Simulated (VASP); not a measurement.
Level of theory: optB86b-vdW, VASP's PBE PAW potentials (set 64) (plane waves; VASP 6.6.1).

A VASP calculation is set up with these files.

POSCAR:
```
KZnF3
1.0
  4.0500000000   0.0000000000   0.0000000000
  0.0000000000   4.0500000000   0.0000000000
  0.0000000000   0.0000000000   4.0500000000
K Zn F
1 1 3
Direct
  0.0000000000   0.0000000000   0.0000000000
  0.5000000000   0.5000000000   0.5000000000
  0.5000000000   0.0000000000   0.5000000000
  0.0000000000   0.5000000000   0.5000000000
  0.5000000000   0.5000000000   0.0000000000
```

### INCAR
```
LREAL  =  F   ! projection in real space or not
LWAVE  =  F
LCHARG  =  F
IBRION  =  2   ! conjugate gradients
LMAXMIX  =  4
ALGO  =  Normal
ISMEAR  =  0   ! Gaussian
NSW  =  60
EDIFF  =  1E-6
SYSTEM  =  KZnF3
EDIFFG  =  -0.02   ! ionic stop
PARAM1  =  0.1234
GGA  =  MK
PREC  =  Accurate
LUSE_VDW  =  T
ISIF  =  3   ! ions, shape and volume
PARAM2  =  1.0
SIGMA  =  0.05
NELM  =  100   ! most electronic steps
LASPH  =  T   ! aspherical one-centre terms
AGGAC  =  0.0
ENCUT  =  520   ! plane-wave cut-off (eV)
```

File KPOINTS:
```
Automatic mesh
0
Gamma
5 5 5
0 0 0
```

POTCAR, in this order: K_sv Zn F (PBE.64 set). Program: vasp_std.

What VASP printed:

File OSZICAR:
```
       N       E                     dE             d eps       ncg     rms          rms(c)
DAV:   1     0.459829920052E+03    0.45983E+03   -0.22902E+04   500   0.199E+03
DAV:   2     0.226113369991E+02   -0.43722E+03   -0.42550E+03   604   0.493E+02
DAV:   3    -0.111554839495E+02   -0.33767E+02   -0.33668E+02   592   0.151E+02
DAV:   4    -0.118517410297E+02   -0.69626E+00   -0.69569E+00   792   0.200E+01
DAV:   5    -0.118619125001E+02   -0.10171E-01   -0.10153E-01   632   0.207E+00    0.118E+01
DAV:   6    -0.965617419189E+01    0.22057E+01   -0.81333E+00   732   0.399E+01    0.742E+00
DAV:   7    -0.971836796191E+01   -0.62194E-01   -0.14279E+00   520   0.837E+00    0.473E+00
DAV:   8    -0.973256148975E+01   -0.14194E-01   -0.54918E-01   645   0.158E+01    0.157E+00
DAV:   9    -0.970103130277E+01    0.31530E-01   -0.85815E-02   774   0.853E+00    0.673E-01
DAV:  10    -0.969662910551E+01    0.44022E-02   -0.91817E-02   727   0.775E+00    0.303E-01
DAV:  11    -0.969619794356E+01    0.43116E-03   -0.13975E-02   719   0.159E+00    0.995E-02
DAV:  12    -0.969629377969E+01   -0.95836E-04   -0.60039E-04   560   0.208E-01    0.996E-02
DAV:  13    -0.969630353015E+01   -0.97505E-05   -0.33502E-04   597   0.585E-01    0.910E-02
DAV:  14    -0.969622240817E+01    0.81122E-04   -0.29891E-04   714   0.443E-01    0.428E-02
DAV:  15    -0.969620817492E+01    0.14233E-04   -0.12802E-04   591   0.112E-01    0.139E-02
DAV:  16    -0.969620702966E+01    0.11453E-05   -0.29404E-06   542   0.520E-02    0.103E-02
DAV:  17    -0.969620559210E+01    0.14376E-05   -0.44351E-06   516   0.501E-02    0.393E-03
DAV:  18    -0.969620546877E+01    0.12334E-06   -0.19391E-06   325   0.150E-02
   1 F= -.96962055E+01 E0= -.96962055E+01  d E =-.969621E+01
       N       E                     dE             d eps       ncg     rms          rms(c)
DAV:   1    -0.989210827139E+01   -0.19590E+00   -0.36088E+00   556   0.264E+01    0.336E+00
DAV:   2    -0.972147662577E+01    0.17063E+00   -0.71210E-01   563   0.911E+00    0.951E-01
DAV:   3    -0.970667951489E+01    0.14797E-01   -0.22998E-02   596   0.442E+00    0.589E-01
DAV:   4    -0.970356757773E+01    0.31119E-02   -0.10400E-02   780   0.130E+00    0.348E-01
DAV:   5    -0.970340794462E+01    0.15963E-03   -0.13047E-03   731   0.426E-01    0.707E-02
DAV:   6    -0.970336618004E+01    0.41765E-04   -0.24617E-04   901   0.663E-01    0.187E-02
DAV:   7    -0.970336385726E+01    0.23228E-05   -0.29447E-05   739   0.854E-02    0.110E-02
DAV:   8    -0.970336249486E+01    0.13624E-05   -0.11956E-05   701   0.728E-02    0.530E-03
DAV:   9    -0.970336167805E+01    0.81681E-06   -0.17375E-06   295   0.307E-02
   2 F= -.97033617E+01 E0= -.97033617E+01  d E =-.715621E-02
```

### OUTCAR
```
------------------------ aborting loop because EDIFF is reached ----------------------------------------
  FORCE on cell =-STRESS in cart. coord.  units (eV):
  Direction    XX          YY          ZZ          XY          YZ          ZX
  --------------------------------------------------------------------------------------
  Total       -0.0456298     -0.0456298     -0.0456298      0.0000000     -0.0000000      0.0000000
  in kB       -1.0777053     -1.0777053     -1.0777053      0.0000000     -0.0000000      0.0000000
  external PRESSURE =      -1.0777053 kB  Pullay stress =       0.0000000 kB
  volume of cell :       67.84
      direct lattice vectors                 reciprocal lattice vectors
     4.078366920 -0.000000000 -0.000000000     0.245196183  0.000000000  0.000000000
    -0.000000000  4.078366920 -0.000000000     0.000000000  0.245196183  0.000000000
    -0.000000000 -0.000000000  4.078366920     0.000000000  0.000000000  0.245196183
 POSITION                                       TOTAL-FORCE (eV/Angst)
 -----------------------------------------------------------------------------------
      0.00000      0.00000      0.00000         0.000000      0.000000      0.000000
      2.03918      2.03918      2.03918        -0.000000     -0.000000      0.000000
      2.03918     -0.00000      2.03918         0.000000     -0.000000      0.000000
     -0.00000      2.03918      2.03918        -0.000000     -0.000000      0.000000
      2.03918      2.03918     -0.00000         0.000000      0.000000      0.000000
 -----------------------------------------------------------------------------------
    total drift:                                0.000000      0.000000     -0.000000
  FREE ENERGIE OF THE ION-ELECTRON SYSTEM (eV)
  ---------------------------------------------------
  free  energy   TOTEN  =        -9.7033616780 eV

  energy  without entropy=       -9.7033616780  energy(sigma->0) =       -9.70336168

 reached required accuracy - stopping structural energy minimisation
```
(Selected blocks of OUTCAR.)

CONTCAR:
```
KZnF3
   1.00000000000000
     4.0783669201464106   -0.0000000000000000   -0.0000000000000000
    -0.0000000000000000    4.0783669201464106   -0.0000000000000000
    -0.0000000000000000   -0.0000000000000000    4.0783669201464106
  K               Zn              F
     1     1     3
Direct
     0.0000000000000000    0.0000000000000000    0.0000000000000000
     0.5000000000000000    0.5000000000000000    0.5000000000000000
     0.5000000000000000    0.0000000000000000    0.5000000000000000
     0.0000000000000000    0.5000000000000000    0.5000000000000000
     0.5000000000000000    0.5000000000000000    0.0000000000000000
```

OUTCAR:
```
 val. band max:       -1.3453403290   @ k =   0.4000   0.4000   0.0000

 cond. band min:       2.6299622846   @ k =   0.0000   0.0000   0.0000


 Fermi energy:        -1.0552417248

 k-point     1 :       0.0000    0.0000    0.0000
  band No.  band energies     occupation
      1     -28.0162      2.00000
      2     -22.4467      2.00000
      3     -21.8397      2.00000
      4     -21.8397      2.00000
      5     -11.5635      2.00000
      6     -11.5635      2.00000
      7     -11.5635      2.00000
      8      -5.1064      2.00000
      9      -5.1064      2.00000
     10      -5.1064      2.00000
     11      -4.5138      2.00000
     12      -4.5138      2.00000
     13      -4.5138      2.00000
     14      -4.1865      2.00000
     15      -4.1865      2.00000
     16      -3.0661      2.00000
     17      -3.0661      2.00000
     18      -3.0661      2.00000
     19      -2.8667      2.00000
     20      -2.8667      2.00000
     21      -2.8667      2.00000
     22       2.6300      0.00000
     23       7.6450      0.00000
     24       7.6450      0.00000
     25       8.1894      0.00000

 k-point     2 :       0.2000    0.0000    0.0000
  band No.  band energies     occupation
      1     -28.0093      2.00000
      2     -22.4014      2.00000
      3     -21.8806      2.00000
      4     -21.8377      2.00000
      5     -11.5636      2.00000
      6     -11.5491      2.00000
      7     -11.5491      2.00000
      8      -5.7667      2.00000
      9      -5.0896      2.00000
     10      -5.0896      2.00000
     11      -4.6224      2.00000
     12      -4.6224      2.00000
     13      -4.5125      2.00000
     14      -4.1862      2.00000
     15      -3.8280      2.00000
     16      -3.1386      2.00000
     17      -3.0308      2.00000
     18      -3.0308      2.00000
     19      -2.8951      2.00000
     20      -2.8466      2.00000
     21      -2.8466      2.00000
     22       3.3734      0.00000
     23       7.8351      0.00000
...
```

Energy and stress use the plane-wave basis of the starting cell. The band edges are only those on the 5×5×5 mesh, which has no points on the zone boundary (such as M and R), so the valence band maximum may lie elsewhere and the gap may be narrower.

The compound is KZnF3 in the cubic perovskite structure. This run relaxes it. Symmetry was kept, so distortions that lower it aren't found.
